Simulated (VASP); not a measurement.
Calculation: PBE GGA, VASP's PBE PAW potentials (set 64) (plane waves; VASP).

Input for VASP

File POSCAR:
```
ZrS2
1
    3.7334620000     0.0000000000     0.0000000000
   -1.8667310000     3.2332730000     0.0000000000
    0.0000000000     0.0000000000     6.1099480000
Zr S
1 2
Direct
  0.0000000000   0.0000000000   0.0000000000
  0.6666670000   0.3333330000   0.7620900000
  0.3333330000   0.6666670000   0.2379100000
```

**KPOINTS**
```
Automatic mesh
0
Gamma
4 4 4
0 0 0
```

**INCAR**
```
SYSTEM = ZrS2
PREC = Accurate; ENCUT = 300; LREAL = .False.
LASPH = .True.
EDIFF = 1E-6; NELM = 100; ALGO = Normal
LMAXMIX = 4
ISMEAR = 0; SIGMA = 0.01
GGA = PE
ISIF = 2
LWAVE = .False.; LCHARG = .False.
```

POTCAR, in this order: Zr_sv S (PBE.64 set). Program: vasp_std.

The resulting files:

OSZICAR:
```
       N       E                     dE             d eps       ncg     rms          rms(c)
DAV:   1     0.101131213528E+03    0.10113E+03   -0.91282E+03   456   0.904E+02
DAV:   2    -0.188645420861E+02   -0.12000E+03   -0.11779E+03   592   0.242E+02
DAV:   3    -0.235927656588E+02   -0.47282E+01   -0.47208E+01   656   0.447E+01
DAV:   4    -0.236842351746E+02   -0.91470E-01   -0.91461E-01   608   0.584E+00
DAV:   5    -0.236873542001E+02   -0.31190E-02   -0.31190E-02   640   0.768E-01    0.151E+01
DAV:   6    -0.213939092041E+02    0.22934E+01   -0.93913E+00   480   0.167E+01    0.771E+00
DAV:   7    -0.213417901539E+02    0.52119E-01   -0.67096E-01   624   0.474E+00    0.362E+00
DAV:   8    -0.213421280614E+02   -0.33791E-03   -0.90806E-02   536   0.196E+00    0.695E-01
DAV:   9    -0.213431913950E+02   -0.10633E-02   -0.13961E-02   552   0.729E-01    0.439E-01
DAV:  10    -0.213432938191E+02   -0.10242E-03   -0.19554E-03   648   0.294E-01    0.162E-01
DAV:  11    -0.213433338304E+02   -0.40011E-04   -0.17341E-04   520   0.853E-02    0.575E-02
DAV:  12    -0.213433671893E+02   -0.33359E-04   -0.60588E-05   560   0.519E-02    0.259E-02
DAV:  13    -0.213433701872E+02   -0.29978E-05   -0.32163E-06   536   0.104E-02    0.591E-03
DAV:  14    -0.213433706479E+02   -0.46075E-06   -0.13203E-06   472   0.731E-03
   1 F= -.21343371E+02 E0= -.21343371E+02  d E =-.453636E-21
```

File OUTCAR:
```
------------------------ aborting loop because EDIFF is reached ----------------------------------------
  FORCE on cell =-STRESS in cart. coord.  units (eV):
  Direction    XX          YY          ZZ          XY          YZ          ZX
  --------------------------------------------------------------------------------------
  Total       -1.2526566     -1.2526567     -0.8035536     -0.0000000      0.0000000      0.0000000
  in kB      -27.2114071    -27.2114082    -17.4555598     -0.0000000      0.0000000      0.0000000
  external PRESSURE =     -23.9594584 kB  Pullay stress =       0.0000000 kB
  volume of cell :       73.76
      direct lattice vectors                 reciprocal lattice vectors
     3.733462000  0.000000000  0.000000000     0.267847912  0.154642061  0.000000000
    -1.866731000  3.233273000  0.000000000     0.000000000  0.309284122  0.000000000
     0.000000000  0.000000000  6.109948000     0.000000000  0.000000000  0.163667514
 POSITION                                       TOTAL-FORCE (eV/Angst)
 -----------------------------------------------------------------------------------
      0.00000      0.00000      0.00000         0.000000      0.000000      0.000000
      1.86673      1.07776      4.65633        -0.000000      0.000000      0.317285
     -0.00000      2.15552      1.45362         0.000000     -0.000000     -0.317285
 -----------------------------------------------------------------------------------
    total drift:                               -0.000000      0.000000      0.000000
  FREE ENERGIE OF THE ION-ELECTRON SYSTEM (eV)
  ---------------------------------------------------
  free  energy   TOTEN  =       -21.3433706479 eV

  energy  without entropy=      -21.3433706479  energy(sigma->0) =      -21.34337065
```
(Selected blocks of OUTCAR.)

### OUTCAR
```
 val. band max:        3.7688119593   @ k =   0.0000   0.0000   0.0000

 cond. band min:       4.8305465676   @ k =   0.5000  -0.0000   0.5000


 Fermi energy:         3.8319058020

 k-point     1 :       0.0000    0.0000    0.0000
  band No.  band energies     occupation
      1     -45.3338      2.00000
      2     -23.3815      2.00000
      3     -23.2381      2.00000
      4     -23.2381      2.00000
      5      -8.6003      2.00000
      6      -7.3108      2.00000
      7      -0.2412      2.00000
      8       1.1379      2.00000
      9       1.1379      2.00000
     10       3.7139      2.00000
     11       3.7139      2.00000
     12       3.7688      2.00000
     13       5.3546      0.00000
     14       5.3546      0.00000
     15       6.1549      0.00000
     16       8.6522      0.00000

 k-point     2 :       0.2500   -0.0000    0.0000
  band No.  band energies     occupation
      1     -45.3267      2.00000
      2     -23.3600      2.00000
      3     -23.3432      2.00000
      4     -23.2615      2.00000
      5      -8.0969      2.00000
      6      -7.4151      2.00000
      7       0.4223      2.00000
      8       0.8751      2.00000
      9       1.4013      2.00000
     10       1.4718      2.00000
     11       2.8583      2.00000
     12       3.4505      2.00000
     13       5.2671      0.00000
     14       6.4088      0.00000
     15       6.7256      0.00000
     16       8.4939      0.00000

 k-point     3 :       0.5000   -0.0000    0.0000
  band No.  band energies     occupation
      1     -45.3195      2.00000
      2     -23.4488      2.00000
      3     -23.3358      2.00000
      4     -23.2846      2.00000
      5      -7.6977      2.00000
      6      -7.3260      2.00000
      7      -0.2993      2.00000
      8       1.3151      2.00000
      9       1.4473      2.00000
     10       1.5478      2.00000
     11       2.2207      2.00000
     12       2.6680      2.00000
     13       4.9734      0.00000
...
```

At this cut-off the stress carries a Pulay error, which pulls relaxed volumes low.

The structure comes from a computed database's ZrS2 entry; how it stands against other phases isn't given here. The cell was not relaxed at this level. The k-mesh is coarse (spacing up to 0.49 per Å, 2π included), so the numbers may not be converged in it. The run is one of a series of settings (KPOINTS 4×4×4 Γ-centred mesh against the base run), some of them coarse on purpose.
